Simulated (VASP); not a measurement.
Level of theory: PBE GGA, VASP's PBE PAW potentials (set 64) (plane waves; VASP 6.6.1).

A VASP calculation is set up with these files.

### POSCAR
```
B in layer 2 of a Ge(100) film
1
    8.1458700000     0.0000000000     0.0000000000
    0.0000000000     8.1458700000     0.0000000000
    0.0000000000     0.0000000000    31.3220000000
Ge B H
43 1 16
Direct
  0.0000735471   0.0000060592   0.2708858335
  0.2499869773   0.9999929640   0.3153566191
  0.2500137268   0.2498087848   0.3621243566
  0.0001167120   0.2501923180   0.4080116941
  0.9998945646   0.9999981379   0.4539749217
  0.2500032957   0.0000052076   0.5000373374
  0.2499722787   0.2504464831   0.5460397968
  0.9990870275   0.2486178256   0.5919724722
  0.0200831365   0.0002597708   0.6414663827
  0.2505257219   0.2292714681   0.7258844374
  0.0000494159   0.4999989780   0.2708685004
  0.2499913368   0.5000025251   0.3153980518
  0.2500139736   0.7502060538   0.3621247432
  0.0001261570   0.7497933319   0.4080096052
  0.9997014812   0.5000281485   0.4539766873
  0.2500132017   0.4999938913   0.4999518672
  0.2499717025   0.7495613690   0.5460344708
  0.9991816435   0.7513671683   0.5919860423
  0.0004803455   0.4999719598   0.6380594796
  0.2499849692   0.5001806337   0.6843662205
  0.2505045679   0.7707293008   0.7259066171
  0.4999284026   0.0000060676   0.2708868526
  0.7500028609   0.9999943607   0.3153182010
  0.7500012684   0.2498948833   0.3621884060
  0.4998600801   0.2501968618   0.4080148761
  0.5001044916   0.9999990822   0.4539692637
  0.7500020504   0.0000115623   0.4999596447
  0.7499927967   0.2511785246   0.5459888595
  0.5009131047   0.2487265805   0.5919659083
  0.4798306245   0.0002806671   0.6415830629
  0.7502114068   0.9999909738   0.6842072761
  0.7499674945   0.2492236486   0.7290323367
  0.4999574069   0.4999989210   0.2708690829
  0.7499985170   0.4999999429   0.3153555380
  0.7500016159   0.7501151691   0.3621892355
  0.4998502553   0.7497879158   0.4080127915
  0.5003329122   0.5000279804   0.4539694801
  0.7499339703   0.4999443391   0.4997671507
  0.7499956583   0.7489215702   0.5459981978
  0.5008109876   0.7512547898   0.5919804356
  0.4995287177   0.4999711153   0.6380706602
  0.7500046874   0.5000035026   0.6844089429
  0.7499694894   0.7507878772   0.7290359788
  0.2527926135   0.0017097518   0.6850998615
  0.9999673457   0.1500208644   0.2394439431
  0.9999672720   0.8499794073   0.2394445295
  0.4001982928   0.2511099583   0.7608148148
  0.0997908430   0.2508692769   0.7607687119
  0.9999800307   0.6500313086   0.2394547217
  0.9999787674   0.3499694364   0.2394545759
  0.4002309417   0.7488987844   0.7608366681
  0.0997590374   0.7491271665   0.7607931185
  0.5000323204   0.1500194954   0.2394444919
  0.5000314695   0.8499807445   0.2394450809
  0.9001959734   0.2501582021   0.7605395927
  0.5997751845   0.2501757161   0.7605407730
  0.5000186346   0.6500298578   0.2394549656
  0.5000189105   0.3499709012   0.2394548203
  0.9002071429   0.7498360327   0.7605383381
  0.5997636374   0.7498193808   0.7605396740
```

KPOINTS:
```
Automatic
0
gamma
 3 3 1
0 0 0
```

INCAR:
```
LVHAR = .TRUE.
NELMIN = 4
LWAVE = .FALSE.
ENCUT = 450
ALGO = Normal   ! blocked Davidson
LREAL = Auto   ! projection in real space or not
EDIFF = 1E-6
LORBIT = 11
GGA = PE
NELM = 100   ! most electronic steps
SIGMA = 0.05
MAGMOM = 60*0.0167
LCHARG = .FALSE.
SYMPREC = 1E-4
PREC = Normal
DIPOL = 0.5 0.5 0.5
ISMEAR = 0   ! Gaussian
ISPIN = 2
LMAXMIX = 4
IDIPOL = 3
NUPDOWN = 1
LASPH = .TRUE.   ! aspherical one-centre terms
SYSTEM = B in layer 2 of a Ge(100) film
LDIPOL = .TRUE.
```

POTCAR, in this order: Ge B H (PBE.64 set). Program: vasp_std. Read from the step before: WAVECAR.

Output

OUTCAR:
```
 ion  position               nearest neighbor table
   1  0.000  0.000  0.271-  45 1.57  46 1.57   2 2.47  23 2.47
   2  0.250  1.000  0.315-   1 2.47  22 2.47  13 2.51   3 2.51
   3  0.250  0.250  0.362-  25 2.49   4 2.49   2 2.51  12 2.51
   4  0.000  0.250  0.408-   3 2.49  24 2.49  15 2.49   5 2.50
   5  1.000  1.000  0.454-  27 2.49   4 2.50  14 2.50   6 2.50
   6  0.250  0.000  0.500-   5 2.50  26 2.50  17 2.50   7 2.50
   7  0.250  0.250  0.546-  16 2.49   6 2.50   8 2.50  29 2.50
   8  0.999  0.249  0.592-  28 2.49   7 2.50  19 2.51   9 2.55
   9  0.020  0.000  0.641-  44 2.34   8 2.55  18 2.56  31 2.57
  10  0.251  0.229  0.726-  47 1.65  48 1.65  44 2.25  20 2.56
  11  0.000  0.500  0.271-  50 1.57  49 1.57  34 2.47  12 2.47
  12  0.250  0.500  0.315-  11 2.47  33 2.47   3 2.51  13 2.51
  13  0.250  0.750  0.362-  36 2.49  14 2.49   2 2.51  12 2.51
  14  0.000  0.750  0.408-  13 2.49  35 2.49  15 2.49   5 2.50
  15  1.000  0.500  0.454-  38 2.49  14 2.49   4 2.49  16 2.50
  16  0.250  0.500  0.500-   7 2.49  17 2.49  15 2.50  37 2.50
  17  0.250  0.750  0.546-  16 2.49   6 2.50  18 2.50  40 2.50
  18  0.999  0.751  0.592-  39 2.49  17 2.50  19 2.51   9 2.56
  19  0.000  0.500  0.638-  20 2.50  42 2.50   8 2.51  18 2.51
  20  0.250  0.500  0.684-  19 2.50  41 2.50  21 2.56  10 2.56
  21  0.251  0.771  0.726-  51 1.65  52 1.65  44 2.27  20 2.56
  22  0.500  0.000  0.271-  53 1.57  54 1.57   2 2.47  23 2.47
  23  0.750  1.000  0.315-   1 2.47  22 2.47  35 2.51  24 2.51
  24  0.750  0.250  0.362-   4 2.49  25 2.49  23 2.51  34 2.51
  25  0.500  0.250  0.408-   3 2.49  24 2.49  37 2.49  26 2.50
  26  0.500  1.000  0.454-  27 2.49  25 2.50  36 2.50   6 2.50
  27  0.750  0.000  0.500-   5 2.49  26 2.49  39 2.50  28 2.50
  28  0.750  0.251  0.546-  29 2.49   8 2.49  38 2.49  27 2.50
  29  0.501  0.249  0.592-  28 2.49   7 2.50  41 2.50  30 2.56
  30  0.480  0.000  0.642-  44 2.30  29 2.56  40 2.56  31 2.58
  31  0.750  1.000  0.684-  43 2.47  32 2.47   9 2.57  30 2.58
  32  0.750  0.249  0.729-  56 1.57  55 1.57  31 2.47  42 2.48
  33  0.500  0.500  0.271-  58 1.57  57 1.57  34 2.47  12 2.47
  34  0.750  0.500  0.315-  33 2.47  11 2.47  24 2.51  35 2.51
  35  0.750  0.750  0.362-  14 2.49  36 2.49  23 2.51  34 2.51
  36  0.500  0.750  0.408-  13 2.49  37 2.49  35 2.49  26 2.50
  37  0.500  0.500  0.454-  38 2.49  36 2.49  25 2.49  16 2.50
  38  0.750  0.500  0.500-  37 2.49  15 2.49  28 2.49  39 2.49
  39  0.750  0.749  0.546-  40 2.49  18 2.49  38 2.49  27 2.50
...
```

File OSZICAR:
```
       N       E                     dE             d eps       ncg     rms          rms(c)
DAV:   1    -0.246661685817E+03   -0.24666E+03   -0.40390E-07  1946   0.170E-03    0.386E-04
DAV:   2    -0.246661685859E+03   -0.42525E-07   -0.88844E-07  2000   0.366E-03    0.644E-04
DAV:   3    -0.246661685774E+03    0.85857E-07   -0.28134E-07  1792   0.212E-03    0.984E-05
DAV:   4    -0.246661685769E+03    0.41582E-08   -0.17653E-08  1466   0.284E-04
   1 F= -.24666169E+03 E0= -.24665883E+03  d E =-.570503E-02  mag=     1.0000
```

**OUTCAR**
```
------------------------ aborting loop because EDIFF is reached ----------------------------------------
  FORCE on cell =-STRESS in cart. coord.  units (eV):
  Direction    XX          YY          ZZ          XY          YZ          ZX
  --------------------------------------------------------------------------------------
  Total       -0.6456858     -1.7671499    -11.2556681     -0.0037556     -0.0135514      0.0498975
  in kB       -0.4977455     -1.3622585     -8.6767568     -0.0028951     -0.0104465      0.0384649
  external PRESSURE =      -3.5122536 kB  Pullay stress =       0.0000000 kB
  volume of cell :     2078.38
      direct lattice vectors                 reciprocal lattice vectors
     8.145870000  0.000000000  0.000000000     0.122761596  0.000000000  0.000000000
     0.000000000  8.145870000  0.000000000     0.000000000  0.122761596  0.000000000
     0.000000000  0.000000000 31.322000000     0.000000000  0.000000000  0.031926441
 POSITION                                       TOTAL-FORCE (eV/Angst)
 -----------------------------------------------------------------------------------
      0.00060      0.00005      8.48469        -0.008162     -0.000984     -0.472004
      2.03636      8.14581      9.87760         0.001408      0.000576      0.203165
      2.03658      2.03491     11.34246        -0.003174      0.024015     -0.160163
      0.00095      2.03803     12.77974        -0.015869     -0.017591     -0.006399
      8.14501      8.14585     14.21940         0.007833     -0.000396     -0.043523
      2.03649      0.00004     15.66217         0.002038      0.000762      0.003561
      2.03624      2.04010     17.10306        -0.000234      0.058940      0.021620
      8.13843      2.02521     18.54176         0.131858     -0.176798      0.270229
      0.16359      0.00212     20.09201         0.556895     -0.004946      0.549121
      2.04075      1.86762     22.73615        -0.030019     -0.251379      0.860536
      0.00040      4.07293      8.48414        -0.001447     -0.000049     -0.454568
      2.03640      4.07296      9.87890         0.001383     -0.000052      0.202538
      2.03658      6.11108     11.34247        -0.003166     -0.025038     -0.160800
      0.00103      6.10772     12.77968        -0.016261      0.018837     -0.007115
      8.14344      4.07316     14.21946         0.093768     -0.005054     -0.058112
      2.03658      4.07289     15.65949         0.000389      0.000597     -0.037310
      2.03624      6.10583     17.10289        -0.000244     -0.061088      0.019421
      8.13920      6.12054     18.54219         0.126486      0.196225      0.273414
      0.00391      4.07271     19.98530         0.055960     -0.000674     -0.055628
      2.03635      4.07441     21.43572         0.005934     -0.006317      0.275642
      2.04058      6.27826     22.73685        -0.029670      0.327516      0.827596
      4.07235      0.00005      8.48472         0.008295     -0.000992     -0.471391
      6.10943      8.14582      9.87640         0.000390      0.000207      0.215250
      6.10941      2.03561     11.34447        -0.000134      0.000256     -0.183011
      4.07180      2.03807     12.77984         0.017592     -0.015751     -0.009909
      4.07379      8.14586     14.21923        -0.011447     -0.000469     -0.040728
      6.10942      0.00009     15.65974         0.001634      0.000931     -0.000502
      6.10934      2.04607     17.10146         0.000047     -0.159527      0.017193
      4.08037      2.02609     18.54156        -0.139559     -0.189954      0.277870
      3.90864      0.00229     20.09566        -0.483582      0.001839      0.510831
      6.11112      8.14580     21.43074         0.008592      0.002796     -0.435746
      6.10914      2.03014     22.83475         0.003277     -0.022545      0.630053
      4.07259      4.07293      8.48416         0.001688     -0.000036     -0.454371
      6.10939      4.07293      9.87757         0.000890     -0.000111      0.212552
      6.10942      6.11034     11.34449        -0.000153     -0.001413     -0.183053
      4.07172      6.10767     12.77978         0.018673      0.019459     -0.006941
      4.07565      4.07316     14.21923        -0.094462     -0.005027     -0.061360
      6.10886      4.07248     15.65371         0.001119      0.003992      0.005183
      6.10937      6.10062     17.10176        -0.000380      0.159141      0.021606
      4.07954      6.11962     18.54201        -0.133545      0.213420      0.279575
      4.06910      4.07270     19.98565        -0.049594      0.002984     -0.055830
      6.10944      4.07296     21.43706        -0.000423     -0.000107     -0.114392
      6.10915      6.11582     22.83486         0.002886      0.016581      0.626779
      2.05922      0.01393     21.45870        -0.113295     -0.097181     -0.134519
      8.14560      1.22205      7.49986         0.004343     -0.147703      0.213497
      8.14560      6.92382      7.49988         0.004297      0.147804      0.213875
      3.25996      2.04551     23.83024        -0.655886     -0.228624     -0.829993
      0.81288      2.04355     23.82880         0.693619     -0.245743     -0.866577
      8.14571      5.29507      7.50020         0.001952     -0.144052      0.207431
      8.14570      2.85081      7.50020         0.001960      0.143382      0.207308
      3.26023      6.10043     23.83093        -0.656589      0.226814     -0.826442
      0.81262      6.10229     23.82956         0.692804      0.243707     -0.861902
      4.07320      1.22204      7.49988        -0.003079     -0.147746      0.213523
      4.07319      6.92383      7.49990        -0.003035      0.147849      0.213902
      7.33288      2.03776     23.82162        -0.088734      0.031730     -0.248645
      4.88569      2.03790     23.82166         0.092144      0.031848     -0.248479
      4.07309      5.29506      7.50021        -0.000723     -0.144059      0.207464
      4.07309      2.85082      7.50020        -0.000738      0.143381      0.207337
      7.33297      6.10807     23.82158        -0.088176     -0.032037     -0.249316
      4.88560      6.10793     23.82162         0.091626     -0.032148     -0.249345
 -----------------------------------------------------------------------------------
    total drift:                               -0.034877      0.016776     -0.276070
  FREE ENERGIE OF THE ION-ELECTRON SYSTEM (eV)
  ---------------------------------------------------
  free  energy   TOTEN  =      -246.6616857694 eV

  energy  without entropy=     -246.6559807362  energy(sigma->0) =     -246.65883325

 total charge

# of ion       s       p       d       tot
------------------------------------------
    1        1.102   1.354   0.079   2.534
    2        1.122   1.234   0.053   2.409
    3        1.129   1.207   0.054   2.391
    4        1.132   1.212   0.055   2.398
    5        1.134   1.208   0.054   2.396
    6        1.135   1.205   0.054   2.394
    7        1.135   1.204   0.054   2.393
    8        1.137   1.189   0.052   2.378
    9        1.138   1.114   0.048   2.300
   10        1.097   1.233   0.069   2.400
   11        1.102   1.353   0.079   2.534
   12        1.122   1.233   0.053   2.408
   13        1.129   1.207   0.054   2.391
   14        1.132   1.212   0.055   2.398
   15        1.134   1.210   0.055   2.399
   16        1.135   1.207   0.054   2.397
   17        1.135   1.204   0.054   2.393
   18        1.137   1.188   0.052   2.377
   19        1.133   1.198   0.053   2.385
   20        1.132   1.184   0.047   2.364
   21        1.098   1.227   0.069   2.394
   22        1.102   1.354   0.079   2.534
   23        1.122   1.233   0.053   2.408
   24        1.130   1.206   0.054   2.390
...
```
(Selected blocks of OUTCAR.)

**OUTCAR**
```
 val. band max:       -0.6599910243   @ k =   0.0000   0.0000   0.0000

 cond. band min:      -1.0126696174   @ k =   0.3333   0.0000   0.0000


 Fermi energy:        -0.4795061322

 spin component 1

 k-point     1 :       0.0000    0.0000    0.0000
  band No.  band energies     occupation
      1     -12.7857      1.00000
      2     -12.3626      1.00000
      3     -11.8626      1.00000
      4     -11.2839      1.00000
      5     -11.1880      1.00000
      6     -11.1093      1.00000
      7     -11.1013      1.00000
      8     -11.0882      1.00000
      9     -11.0653      1.00000
     10     -10.9861      1.00000
     11     -10.9425      1.00000
     12     -10.7313      1.00000
     13     -10.6315      1.00000
     14     -10.4217      1.00000
     15     -10.3161      1.00000
     16     -10.2173      1.00000
     17      -9.7425      1.00000
     18      -9.5110      1.00000
     19      -9.4715      1.00000
     20      -9.2484      1.00000
     21      -9.2368      1.00000
     22      -9.2252      1.00000
     23      -9.2060      1.00000
     24      -9.1769      1.00000
     25      -9.1518      1.00000
     26      -9.0084      1.00000
     27      -8.7829      1.00000
     28      -8.7802      1.00000
     29      -8.5050      1.00000
     30      -8.3802      1.00000
     31      -7.7923      1.00000
     32      -7.7393      1.00000
     33      -7.6885      1.00000
     34      -7.6721      1.00000
     35      -7.3886      1.00000
     36      -7.3359      1.00000
     37      -7.2297      1.00000
     38      -7.1995      1.00000
     39      -7.1795      1.00000
     40      -6.9466      1.00000
     41      -6.4547      1.00000
     42      -6.1767      1.00000
     43      -6.0074      1.00000
     44      -5.8033      1.00000
     45      -5.5658      1.00000
     46      -5.3529      1.00000
     47      -4.9955      1.00000
     48      -4.5641      1.00000
     49      -4.5436      1.00000
...
```

This is a single-point run: the atoms and the cell were held fixed, and the geometry isn't relaxed at this level, with forces of up to 1.1 eV/Å left. The total moment of 1 μB is imposed by NUPDOWN, not found by the run.

The cell is a thin slab with vacuum, built from Ge (diamond).
